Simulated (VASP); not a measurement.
All values below come from PBE GGA, VASP's PBE PAW potentials (set 64) (plane waves; VASP 6.6.1).

Input for VASP

### INCAR
```
! general
SYSTEM  = Ga36N35
PREC    = Normal
ENCUT   = 400
LREAL   = Auto
LASPH   = .TRUE.
ISYM    = 0
NELECT  = 281.0

! electronic loop
EDIFF   = 1E-5
NELM    = 100
NELMIN  = 4
ALGO    = Fast
LMAXMIX = 4

! smearing
ISMEAR  = 0
SIGMA   = 0.05

! functional
GGA     = PE

! spin
ISPIN   = 2
NUPDOWN = 1

! ions
IBRION  = 2
NSW     = 60
ISIF    = 2
EDIFFG  = -0.03

! output
LWAVE   = .TRUE.
LCHARG  = .FALSE.
LORBIT  = 10
```

**POSCAR**
```
Ga36N35
1
    9.7351913568     0.0000000000     0.0000000000
   -4.8675956784     8.4309217911     0.0000000000
    0.0000000000     0.0000000000    10.5595626730
Ga N
36 35
Direct
  0.2222220000   0.1111110000   0.2495400000
  0.1111110000   0.2222220000   0.4995400000
  0.2222220000   0.1111110000   0.7495400000
  0.1111110000   0.2222220000   0.9995400000
  0.2222220000   0.4444440000   0.2495400000
  0.1111110000   0.5555560000   0.4995400000
  0.2222220000   0.4444440000   0.7495400000
  0.1111110000   0.5555560000   0.9995400000
  0.2222220000   0.7777780000   0.2495400000
  0.1111110000   0.8888890000   0.4995400000
  0.2222220000   0.7777780000   0.7495400000
  0.1111110000   0.8888890000   0.9995400000
  0.5555560000   0.1111110000   0.2495400000
  0.4452280000   0.2204970000   0.4965770000
  0.5555560000   0.1111110000   0.7495400000
  0.4444440000   0.2222220000   0.9995400000
  0.5590740000   0.4475030000   0.2529000000
  0.4402540000   0.5560260000   0.5012950000
  0.5555560000   0.4444440000   0.7495400000
  0.4444440000   0.5555560000   0.9995400000
  0.5555560000   0.7777780000   0.2495400000
  0.4444440000   0.8888890000   0.4995400000
  0.5555560000   0.7777780000   0.7495400000
  0.4444440000   0.8888890000   0.9995400000
  0.8888890000   0.1111110000   0.2495400000
  0.7777780000   0.2222220000   0.4995400000
  0.8888890000   0.1111110000   0.7495400000
  0.7777780000   0.2222220000   0.9995400000
  0.8888890000   0.4444440000   0.2495400000
  0.7852220000   0.5615630000   0.5016970000
  0.8888890000   0.4444440000   0.7495400000
  0.7777780000   0.5555560000   0.9995400000
  0.8888890000   0.7777780000   0.2495400000
  0.7777780000   0.8888890000   0.4995400000
  0.8888890000   0.7777780000   0.7495400000
  0.7777780000   0.8888890000   0.9995400000
  0.2275410000   0.1170940000   0.4412860000
  0.1111110000   0.2222220000   0.1879600000
  0.2222220000   0.1111110000   0.9379600000
  0.1111110000   0.2222220000   0.6879600000
  0.2161350000   0.4411430000   0.4420110000
  0.1111110000   0.5555560000   0.1879600000
  0.2222220000   0.4444440000   0.9379600000
  0.1111110000   0.5555560000   0.6879600000
  0.2222220000   0.7777780000   0.4379600000
  0.1111110000   0.8888890000   0.1879600000
  0.2222220000   0.7777780000   0.9379600000
  0.1111110000   0.8888890000   0.6879600000
  0.5552120000   0.1151570000   0.4426040000
  0.4471180000   0.2251570000   0.1860370000
  0.5555560000   0.1111110000   0.9379600000
  0.4491420000   0.2254390000   0.6883480000
  0.4416080000   0.5583380000   0.1889650000
  0.5555560000   0.4444440000   0.9379600000
  0.4391280000   0.5512660000   0.6901910000
  0.5580360000   0.7764140000   0.4375550000
  0.4444440000   0.8888890000   0.1879600000
  0.5555560000   0.7777780000   0.9379600000
  0.4444440000   0.8888890000   0.6879600000
  0.8888890000   0.1111110000   0.4379600000
  0.7777780000   0.2222220000   0.1879600000
  0.8888890000   0.1111110000   0.9379600000
  0.7777780000   0.2222220000   0.6879600000
  0.8869720000   0.4442600000   0.4381170000
  0.7743990000   0.5528560000   0.1904040000
  0.8888890000   0.4444440000   0.9379600000
  0.7795220000   0.5583470000   0.6920050000
  0.8894560000   0.7740250000   0.4348600000
  0.7777780000   0.8888890000   0.1879600000
  0.8888890000   0.7777780000   0.9379600000
  0.7777780000   0.8888890000   0.6879600000
```

KPOINTS:
```
Automatic mesh
0
Gamma
1 1 1
0 0 0
```

POTCAR, in this order: Ga N (PBE.64 set). Program: vasp_gam. The INCAR's line for the spin-polarised start is left out here.

The resulting files:

**OSZICAR**
```
...
       N       E                     dE             d eps       ncg     rms          rms(c)
DAV:   1    -0.429595101916E+03   -0.48117E-04   -0.15926E-02   708   0.328E-01    0.265E-02
RMM:   2    -0.429595125983E+03   -0.24066E-04   -0.31859E-04   708   0.410E-02    0.130E-02
RMM:   3    -0.429595127584E+03   -0.16009E-05   -0.47762E-05   560   0.149E-02    0.868E-03
RMM:   4    -0.429595126265E+03    0.13187E-05   -0.99429E-06   426   0.707E-03
  23 F= -.42959513E+03 E0= -.42958095E+03  d E =-.726731E-04  mag=     1.0000
       N       E                     dE             d eps       ncg     rms          rms(c)
DAV:   1    -0.429595133647E+03   -0.60636E-05   -0.11353E-03   732   0.878E-02    0.666E-03
RMM:   2    -0.429595135091E+03   -0.14437E-05   -0.20190E-05   440   0.102E-02    0.321E-03
RMM:   3    -0.429595135056E+03    0.35188E-07   -0.22446E-06   374   0.362E-03    0.186E-03
RMM:   4    -0.429595134907E+03    0.14843E-06   -0.20864E-07   155   0.166E-03
  24 F= -.42959513E+03 E0= -.42958095E+03  d E =-.813155E-04  mag=     1.0000
       N       E                     dE             d eps       ncg     rms          rms(c)
DAV:   1    -0.429595147021E+03   -0.11965E-04   -0.88760E-03   708   0.244E-01    0.192E-02
RMM:   2    -0.429595159937E+03   -0.12916E-04   -0.16522E-04   708   0.294E-02    0.915E-03
RMM:   3    -0.429595161037E+03   -0.10999E-05   -0.23661E-05   472   0.108E-02    0.577E-03
RMM:   4    -0.429595160719E+03    0.31841E-06   -0.48411E-06   424   0.484E-03
  25 F= -.42959516E+03 E0= -.42958098E+03  d E =-.258113E-04  mag=     1.0000
       N       E                     dE             d eps       ncg     rms          rms(c)
DAV:   1    -0.429595168271E+03   -0.72341E-05   -0.59731E-04   732   0.637E-02    0.478E-03
RMM:   2    -0.429595169054E+03   -0.78303E-06   -0.10749E-05   374   0.749E-03    0.232E-03
RMM:   3    -0.429595169036E+03    0.17793E-07   -0.92915E-07   269   0.262E-03    0.140E-03
RMM:   4    -0.429595168944E+03    0.92396E-07   -0.21849E-07   148   0.157E-03
  26 F= -.42959517E+03 E0= -.42958099E+03  d E =-.340366E-04  mag=     1.0000
       N       E                     dE             d eps       ncg     rms          rms(c)
DAV:   1    -0.429595193580E+03   -0.24544E-04   -0.64429E-03   708   0.208E-01    0.150E-02
RMM:   2    -0.429595202190E+03   -0.86099E-05   -0.10971E-04   700   0.239E-02    0.706E-03
RMM:   3    -0.429595202934E+03   -0.74410E-06   -0.15608E-05   440   0.894E-03    0.461E-03
RMM:   4    -0.429595202730E+03    0.20447E-06   -0.32343E-06   420   0.390E-03
  27 F= -.42959520E+03 E0= -.42958102E+03  d E =-.337859E-04  mag=     1.0000
       N       E                     dE             d eps       ncg     rms          rms(c)
DAV:   1    -0.429595202699E+03    0.23567E-06   -0.13515E-05   552   0.988E-03    0.863E-04
RMM:   2    -0.429595202780E+03   -0.81513E-07   -0.89205E-07   348   0.277E-03    0.567E-04
RMM:   3    -0.429595202778E+03    0.17390E-08   -0.92423E-09    32   0.926E-04    0.400E-04
RMM:   4    -0.429595202773E+03    0.52387E-08    0.00000E+00    23   0.896E-04
  28 F= -.42959520E+03 E0= -.42958102E+03  d E =-.338292E-04  mag=     1.0000
       N       E                     dE             d eps       ncg     rms          rms(c)
DAV:   1    -0.429595216048E+03   -0.13270E-04   -0.43295E-03   708   0.171E-01    0.134E-02
RMM:   2    -0.429595222425E+03   -0.63775E-05   -0.82333E-05   656   0.207E-02    0.654E-03
RMM:   3    -0.429595222869E+03   -0.44309E-06   -0.11672E-05   424   0.770E-03    0.408E-03
RMM:   4    -0.429595222695E+03    0.17332E-06   -0.27145E-06   410   0.346E-03
  29 F= -.42959522E+03 E0= -.42958104E+03  d E =-.199221E-04  mag=     1.0000
       N       E                     dE             d eps       ncg     rms          rms(c)
DAV:   1    -0.429595226896E+03   -0.40272E-05   -0.23976E-04   678   0.404E-02    0.297E-03
RMM:   2    -0.429595227229E+03   -0.33378E-06   -0.45271E-06   360   0.482E-03    0.151E-03
RMM:   3    -0.429595227207E+03    0.22868E-07   -0.24255E-07   148   0.165E-03    0.969E-04
RMM:   4    -0.429595227161E+03    0.45093E-07   -0.11029E-07   109   0.146E-03
  30 F= -.42959523E+03 E0= -.42958105E+03  d E =-.243884E-04  mag=     1.0000
       N       E                     dE             d eps       ncg     rms          rms(c)
DAV:   1    -0.429595246367E+03   -0.19160E-04   -0.22147E-03   708   0.122E-01    0.973E-03
RMM:   2    -0.429595249636E+03   -0.32692E-05   -0.42075E-05   526   0.149E-02    0.488E-03
RMM:   3    -0.429595249850E+03   -0.21399E-06   -0.56082E-06   402   0.559E-03    0.293E-03
RMM:   4    -0.429595249746E+03    0.10393E-06   -0.11843E-06   301   0.259E-03
  31 F= -.42959525E+03 E0= -.42958107E+03  d E =-.225844E-04  mag=     1.0000
       N       E                     dE             d eps       ncg     rms          rms(c)
DAV:   1    -0.429595250298E+03   -0.44801E-06   -0.25439E-05   624   0.132E-02    0.112E-03
RMM:   2    -0.429595250338E+03   -0.40423E-07   -0.67225E-07   238   0.231E-03    0.572E-04
RMM:   3    -0.429595250326E+03    0.12045E-07    0.00000E+00    41   0.105E-03    0.295E-04
RMM:   4    -0.429595250319E+03    0.76525E-08    0.00000E+00    30   0.108E-03
  32 F= -.42959525E+03 E0= -.42958107E+03  d E =-.231571E-04  mag=     1.0000
       N       E                     dE             d eps       ncg     rms          rms(c)
DAV:   1    -0.429595254664E+03   -0.43379E-05   -0.11277E-03   708   0.868E-02    0.764E-03
RMM:   2    -0.429595256366E+03   -0.17018E-05   -0.22974E-05   442   0.109E-02    0.383E-03
RMM:   3    -0.429595256425E+03   -0.59397E-07   -0.28962E-06   359   0.401E-03    0.222E-03
RMM:   4    -0.429595256364E+03    0.61083E-07   -0.58923E-07   220   0.200E-03
  33 F= -.42959526E+03 E0= -.42958108E+03  d E =-.604569E-05  mag=     1.0000
       N       E                     dE             d eps       ncg     rms          rms(c)
DAV:   1    -0.429595262447E+03   -0.60220E-05   -0.12054E-04   654   0.285E-02    0.243E-03
RMM:   2    -0.429595262569E+03   -0.12127E-06   -0.23185E-06   354   0.346E-03    0.127E-03
RMM:   3    -0.429595262522E+03    0.46261E-07   -0.64492E-08    93   0.121E-03    0.728E-04
RMM:   4    -0.429595262479E+03    0.43132E-07   -0.27275E-08    43   0.136E-03
  34 F= -.42959526E+03 E0= -.42958108E+03  d E =-.121606E-04  mag=     1.0000
       N       E                     dE             d eps       ncg     rms          rms(c)
DAV:   1    -0.429595264894E+03   -0.23720E-05   -0.33776E-05   543   0.152E-02    0.136E-03
RMM:   2    -0.429595264953E+03   -0.58621E-07   -0.84547E-07   230   0.242E-03    0.557E-04
RMM:   3    -0.429595264947E+03    0.62773E-08    0.00000E+00    31   0.127E-03    0.328E-04
RMM:   4    -0.429595264935E+03    0.12047E-07    0.00000E+00    10   0.127E-03
  35 F= -.42959526E+03 E0= -.42958109E+03  d E =-.146161E-04  mag=     1.0000
       N       E                     dE             d eps       ncg     rms          rms(c)
DAV:   1    -0.429595261448E+03    0.34983E-05   -0.70644E-05   654   0.217E-02    0.175E-03
RMM:   2    -0.429595261569E+03   -0.12076E-06   -0.16762E-06   346   0.296E-03    0.102E-03
RMM:   3    -0.429595261553E+03    0.16274E-07   -0.27198E-08    81   0.113E-03    0.637E-04
RMM:   4    -0.429595261529E+03    0.23936E-07   -0.13827E-08    50   0.124E-03
  36 F= -.42959526E+03 E0= -.42958108E+03  d E =-.112104E-04  mag=     1.0000
       N       E                     dE             d eps       ncg     rms          rms(c)
DAV:   1    -0.429595265467E+03   -0.39139E-05   -0.42603E-05   582   0.169E-02    0.151E-03
RMM:   2    -0.429595265500E+03   -0.33097E-07   -0.58119E-07   173   0.212E-03    0.758E-04
RMM:   3    -0.429595265488E+03    0.11491E-07    0.00000E+00    13   0.126E-03    0.331E-04
RMM:   4    -0.429595265486E+03    0.22792E-08    0.00000E+00     9   0.133E-03
  37 F= -.42959527E+03 E0= -.42958109E+03  d E =-.151675E-04  mag=     1.0000
```

OUTCAR:
```
------------------------ aborting loop because EDIFF is reached ----------------------------------------
  FORCE on cell =-STRESS in cart. coord.  units (eV):
  Direction    XX          YY          ZZ          XY          YZ          ZX
  --------------------------------------------------------------------------------------
  Total      -27.1360572    -27.2859147    -32.3811828     -0.1512944      0.0150277      0.0077989
  in kB      -50.1639635    -50.4409914    -59.8601507     -0.2796842      0.0277803      0.0144171
  external PRESSURE =     -53.4883686 kB  Pullay stress =       0.0000000 kB
  volume of cell :      866.69
      direct lattice vectors                 reciprocal lattice vectors
     9.735191357  0.000000000  0.000000000     0.102720117  0.059305496  0.000000000
    -4.867595678  8.430921791  0.000000000     0.000000000  0.118610992  0.000000000
     0.000000000  0.000000000 10.559562673     0.000000000  0.000000000  0.094700892
  FREE ENERGIE OF THE ION-ELECTRON SYSTEM (eV)
  ---------------------------------------------------
  free  energy   TOTEN  =      -429.5952654861 eV

  energy  without entropy=     -429.5669078058  energy(sigma->0) =     -429.58108665

 total charge

# of ion       s       p       d       tot
------------------------------------------
    1        0.982   1.335   0.354   2.671
    2        0.982   1.335   0.355   2.672
    3        0.985   1.328   0.350   2.663
    4        0.984   1.330   0.350   2.665
    5        0.982   1.335   0.354   2.671
    6        0.993   1.313   0.342   2.648
    7        0.985   1.328   0.350   2.663
    8        0.983   1.331   0.351   2.665
    9        0.983   1.332   0.352   2.667
   10        0.993   1.312   0.342   2.647
   11        0.984   1.332   0.351   2.667
   12        0.983   1.331   0.351   2.665
   13        0.982   1.335   0.354   2.671
   14        1.025   1.192   0.273   2.490
   15        0.985   1.328   0.350   2.663
   16        0.984   1.330   0.352   2.666
   17        1.012   1.219   0.294   2.525
   18        1.025   1.192   0.273   2.490
   19        0.982   1.340   0.358   2.681
   20        0.985   1.330   0.352   2.666
   21        0.982   1.335   0.354   2.671
   22        0.993   1.313   0.342   2.648
   23        0.985   1.329   0.350   2.663
   24        0.983   1.331   0.351   2.665
   25        0.983   1.334   0.352   2.669
   26        0.982   1.335   0.355   2.672
   27        0.983   1.340   0.354   2.677
   28        0.984   1.331   0.350   2.665
   29        0.982   1.334   0.354   2.671
   30        1.025   1.192   0.273   2.491
   31        0.985   1.328   0.350   2.663
   32        0.984   1.330   0.352   2.666
   33        0.982   1.334   0.354   2.671
   34        0.982   1.335   0.355   2.671
   35        0.985   1.328   0.350   2.663
   36        0.984   1.331   0.350   2.665
   37        1.241   2.421   0.000   3.662
   38        1.231   2.442   0.000   3.673
   39        1.234   2.436   0.000   3.670
   40        1.231   2.442   0.000   3.673
   41        1.241   2.421   0.000   3.662
   42        1.232   2.441   0.000   3.673
   43        1.234   2.436   0.000   3.670
   44        1.232   2.440   0.000   3.672
   45        1.232   2.442   0.000   3.675
   46        1.232   2.441   0.000   3.673
   47        1.233   2.438   0.000   3.670
   48        1.232   2.440   0.000   3.672
   49        1.241   2.421   0.000   3.662
   50        1.235   2.434   0.000   3.669
   51        1.234   2.436   0.000   3.670
   52        1.235   2.432   0.000   3.667
   53        1.235   2.434   0.000   3.669
   54        1.231   2.442   0.000   3.673
   55        1.235   2.432   0.000   3.667
   56        1.241   2.421   0.000   3.662
   57        1.232   2.441   0.000   3.673
   58        1.234   2.436   0.000   3.670
   59        1.232   2.440   0.000   3.672
   60        1.232   2.443   0.000   3.675
   61        1.231   2.442   0.000   3.673
   62        1.232   2.439   0.000   3.671
   63        1.231   2.442   0.000   3.673
   64        1.241   2.421   0.000   3.662
   65        1.235   2.434   0.000   3.669
   66        1.234   2.436   0.000   3.670
   67        1.235   2.432   0.000   3.667
   68        1.241   2.421   0.000   3.662
   69        1.231   2.442   0.000   3.673
   70        1.234   2.436   0.000   3.670
   71        1.231   2.442   0.000   3.673
--------------------------------------------------
tot         78.781 132.604  12.357 223.742

 magnetization (x)

# of ion       s       p       d       tot
------------------------------------------
    1       -0.001   0.001   0.003   0.003
    2       -0.001  -0.000   0.002   0.001
    3       -0.001  -0.001   0.004   0.002
    4       -0.002   0.001   0.006   0.005
    5       -0.001   0.001   0.003   0.003
    6       -0.001  -0.001   0.002   0.000
    7       -0.001  -0.001   0.004   0.002
    8       -0.002  -0.000   0.006   0.004
    9       -0.001   0.001   0.004   0.004
   10       -0.001  -0.001   0.002   0.000
...
```
(Selected blocks of OUTCAR.)

**CONTCAR**
```
Ga36N35
   1.00000000000000
     9.7351913567999997    0.0000000000000000    0.0000000000000000
    -4.8675956783999998    8.4309217910999994    0.0000000000000000
     0.0000000000000000    0.0000000000000000   10.5595626730000003
  Ga              N
    36    35
Direct
     0.2211549227400771    0.1109509184678142    0.2497035787616825
     0.1104714572530249    0.2220448886703179    0.5006916457231266
     0.2219694200868296    0.1112781191852706    0.7498378571412299
     0.1111544666142274    0.2223910450431455    0.9998031592000632
     0.2210620429615033    0.4439064781273003    0.2497439866377424
     0.1115609960332344    0.5564560699092337    0.5004465873766636
     0.2219243325423862    0.4443696106879363    0.7499338669619010
     0.1111895954737239    0.5557681623995250    0.0002315730493279
     0.2222679677691333    0.7780238079158156    0.2503081918194219
     0.1114773859060433    0.8887314047820015    0.5004619618868655
     0.2223178321000395    0.7779835188565465    0.7505214334189052
     0.1112541239117405    0.8890545242722303    0.0001488931172400
     0.5563769092888589    0.1109625427441581    0.2497174002468562
     0.4436095921230094    0.2204490709100100    0.5003132635476065
     0.5559236899718681    0.1113158319207583    0.7498487252541183
     0.4444021995522120    0.2222078679275026    0.9995798541903349
     0.5555150820477667    0.4446424202994391    0.2428705767059638
     0.4435438976875455    0.5568056347842392    0.5004373275276084
     0.5556497530364395    0.4447437097635736    0.7507880458512542
     0.4443861441143006    0.5558082512784198    0.9995767958940741
     0.5562841429895731    0.7790529000151851    0.2497010037571468
     0.4439643647083656    0.8887493305008930    0.5004906474988768
     0.5559038083286733    0.7784206212724083    0.7499970596592366
     0.4444188176503296    0.8890282403407417    0.0001596135397448
     0.8888810333647373    0.1111860433786655    0.2501157957444459
     0.7783542336161579    0.2220178782206408    0.5007335313222703
     0.8889805008340381    0.1112787998171334    0.7504375455913819
     0.7777949191204138    0.2223585441852567    0.9997512033746433
     0.8892259007757526    0.4438555426616810    0.2497142110800793
     0.7800159583428766    0.5568212571076142    0.5004615201033334
     0.8890901335215661    0.4443604119162969    0.7499571901865352
     0.7780212971128272    0.5557949687738970    0.9996149901757454
     0.8893094323208939    0.7790308692135924    0.2497163780813915
     0.7783156660573568    0.8899714021748517    0.5008167263210352
     0.8891184691235182    0.7783459694749013    0.7499727602914553
     0.7778199286215679    0.8890181618259076    0.9998286909218145
     0.2233793032206748    0.1129122619138931    0.4379229702386991
     0.1110036065263060    0.2223457662124007    0.1877510984168732
     0.2229000032528028    0.1115012784130948    0.9380461842389810
     0.1111083991032458    0.2223920011068112    0.6883659955848858
     0.2233506712747149    0.4441058806252925    0.4379458028895590
     0.1110763790333363    0.5557063825016049    0.1882899401289204
     0.2228693447015168    0.4450404610001223    0.9381171173078545
     0.1111650277995202    0.5556869702925946    0.6881953118833826
     0.2223725153734466    0.7780287006402610    0.4382441100905585
     0.1111053275699744    0.8891195952887199    0.1882298537480646
     0.2222710081348163    0.7779287486896173    0.9382819364338669
     0.1111745113965414    0.8891473294384545    0.6881967995390228
     0.5563233055768907    0.1129127988021665    0.4379379778800975
     0.4446287269461321    0.2227076729833785    0.1897408913029918
     0.5551451475047600    0.1114691509519348    0.9380412424071534
     0.4452220558556046    0.2238266924776489    0.6871785508438164
     0.4445541384022288    0.5555946467086732    0.1897341119607306
     0.5556064925563456    0.4446304724085319    0.9389441276552017
     0.4451659196678602    0.5551784301768760    0.6873016238237158
     0.5562688309302211    0.7769855862661230    0.4379389962826830
     0.4445607362986846    0.8891411599744322    0.1882285371523744
     0.5551519901470777    0.7773311230388876    0.9381539628314287
     0.4446290168005885    0.8891901148793672    0.6882235754344718
     0.8890343101485442    0.1113076265144291    0.4380932021779003
     0.7778812641022815    0.2223111280547439    0.1877139332294305
     0.8889090428258610    0.1112286039035553    0.9380795921426655
     0.7779431761701594    0.2223784948797459    0.6884118947649809
     0.8874058042446894    0.4440472660533220    0.4379424153365529
     0.7774567398666123    0.5555534490399178    0.1897425972800334
     0.8887830471398380    0.4450328875579425    0.9381293299314958
     0.7765959847792715    0.5550990444715640    0.6873178100494898
     0.8873532162991604    0.7769517586516919    0.4379585637640979
     0.7778291373827925    0.8890961324929114    0.1877642800655253
     0.8887785624739645    0.7773228238815009    0.9381423561354355
     0.7778898387909473    0.8891317408828807    0.6884717150859652
```

At this cut-off the stress carries a Pulay error, which pulls relaxed volumes low. The cell is charged, with a uniform compensating background. The supercell is sampled at Γ alone, which is coarse: total energies, pressure and levels can be off, energies of defects by several tenths of an eV. The run has a spin-polarised start.

The cell is a supercell of wurtzite GaN with one nitrogen vacancy and a total charge of +2. The unpaired spin is spread thinly over the nitrogen atoms of the whole cell: the run holds a delocalised hole in the valence band, not one bound at the vacancy, so its energy isn't that of a localised +2 vacancy.
